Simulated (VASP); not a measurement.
```
CELL_PARAMETERS angstrom
      1.81219    -3.13880     0.00000
      1.81219     3.13880     0.00000
      0.00000     0.00000     5.40955
ATOMIC_POSITIONS crystal
  Mn 0.00000 0.00000 0.50000
  Mn 0.00000 0.00000 0.00000
  As 0.33333 0.66667 0.25000
  As 0.66667 0.33333 0.75000
```
Starting moments (μB, in the order of the record's atoms Mn Mn As As): 2.8 2.8 -0.1 -0.1.

These are PBE GGA with D3 dispersion (zero damping), VASP's PBE PAW potentials (set 64) (plane waves; VASP 6.6.1) values and carry that method's errors. Numerical set-up: 520 eV cut-off, Gaussian smearing of 0.050 eV, potentials Mn_pv As.

What does the run give for the cell moment, band gap (along the path) with the smallest direct gap where there is one?

| Item | Value |
|---|---|
| band gap (along the path) | none (metal, semimetal or under 0.01 eV) |
| cell moment | 5.32 μB |

The absolute energy has meaning only against runs of the same code, potentials and settings.

The compound is MnAs in the NiAs type structure. It was relaxed first, which changed the volume by -10 %.
